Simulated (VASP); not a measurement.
## A VASP 6.6.1 single-point calculation on KCdCl3

INCAR

```
ISIF = 2
ENCUT = 520
ALGO = Damped
NSW = 0
LCHARG = .FALSE.
NBANDS = 29
EDIFF = 1E-7
LREAL = .FALSE.
IBRION = -1
SIGMA = 0.02
PREC = Accurate
LASPH = .TRUE.
LWAVE = .FALSE.
GGA = PE
ISMEAR = -1
TIME = 8
NELM = 71
```

KPOINTS

```
KPOINTS created by Atomic Simulation Environment
0
Gamma
6 6 6
0 0 0
```

POSCAR

```
K  Cd Cl
 1.0000000000000000
     4.9832723677999997    0.0000000000000000    0.0000000000000000
     0.0000000000000000    4.9832723677999997    0.0000000000000000
     0.0000000000000000    0.0000000000000000    4.9832723677999997
 K   Cd  Cl
   1   1   3
Cartesian
  0.0000000000000000  0.0000000000000000  0.0000000000000000
  2.4916361838999999  2.4916361838999999  2.4916361838999999
  2.4916361838999999  2.4916361838999999  0.0000000000000000
  2.4916361838999999  0.0000000000000000  2.4916361838999999
  0.0000000000000000  2.4916361838999999  2.4916361838999999
```

The recommended PBE PAW datasets give the neutral cell 42 valence electrons.

Command

```
mpirun -np 1 vasp_std
```

Question: How does this run end, and what does it give?

Answer: It didn't converge.

OSZICAR

```
N       E                     dE             d eps       ncg     rms           ort
DAV:   1     0.511103624034E+03    0.51110E+03   -0.19651E+04   580   0.138E+03
DAV:   2     0.985232828917E+02   -0.41258E+03   -0.39422E+03   580   0.406E+02
DAV:   3     0.824282681149E+01   -0.90280E+02   -0.87216E+02   580   0.173E+02
DAV:   4    -0.938165177483E+01   -0.17624E+02   -0.17447E+02   580   0.832E+01
DAV:   5    -0.133973835931E+02   -0.40157E+01   -0.39778E+01   580   0.341E+01
SDA:   6    -0.121051171358E+02    0.12923E+01   -0.37809E+02   580   0.473E+01   0.000E+00
DMP:   7     0.169491061947E+03    0.18160E+03   -0.41098E+04   580   0.501E+03  -0.368E+02
DMP:   8     0.168884138300E+04    0.15194E+04   -0.26029E+05   580   0.321E+04  -0.125E+03
DMP:   9     0.127837738290E+04   -0.41046E+03   -0.31700E+05   580   0.390E+04  -0.182E+03
DMP:  10     0.252721767261E+04    0.12488E+04   -0.61987E+05   580   0.766E+04  -0.262E+03
...
DMP:  63     0.392322103753E+03   -0.37027E+02   -0.56398E+03   580   0.588E+02  -0.350E+02
DMP:  64     0.365053492899E+03   -0.27269E+02   -0.64486E+03   580   0.692E+02  -0.343E+02
DMP:  65     0.344202710313E+03   -0.20851E+02   -0.49214E+03   580   0.513E+02  -0.307E+02
DMP:  66     0.369810003084E+03    0.25607E+02   -0.72321E+03   580   0.794E+02  -0.332E+02
DMP:  67     0.308881040850E+03   -0.60929E+02   -0.44762E+03   580   0.485E+02  -0.223E+02
DMP:  68     0.376064621719E+03    0.67184E+02   -0.69618E+03   580   0.757E+02  -0.338E+02
DMP:  69     0.306336721683E+03   -0.69728E+02   -0.41555E+03   580   0.455E+02  -0.194E+02
DMP:  70     0.337052956062E+03    0.30716E+02   -0.52764E+03   580   0.561E+02  -0.295E+02
DMP:  71     0.289072102624E+03   -0.47981E+02   -0.34559E+03   580   0.372E+02  -0.179E+02
   1 F= 0.28907210E+03 E0= 0.28907210E+03  d E =0.000000E+00
```

Standard output (part)

```
POSCAR found type information on POSCAR K CdCl
 POSCAR found :  3 types and       5 ions
 LDA part: xc-table for (Slater+PW92), standard interpolation
 POSCAR, INCAR and KPOINTS ok, starting setup
 WAVECAR not read
 entering main loop
 final diagonalization occupied
|     The electronic self-consistency was not achieved in the given           |
|     number of steps (NELM). The forces and other quantities evaluated       |
|     might not be reliable so examine the results carefully. If you find     |
|     spurious results, we suggest increasing NELM, if you were close to      |
|     convergence or switching to a different ALGO or adjusting the           |
|     density mixing parameters otherwise.                                    |
```

The fault: damping step far too long.

Run time: the VASP run behind this (5 atoms in its input) lasted 3.2 min of wall time on one MPI rank of Intel Xeon Platinum 8488C. The host was shared with other jobs, which can slow a run.
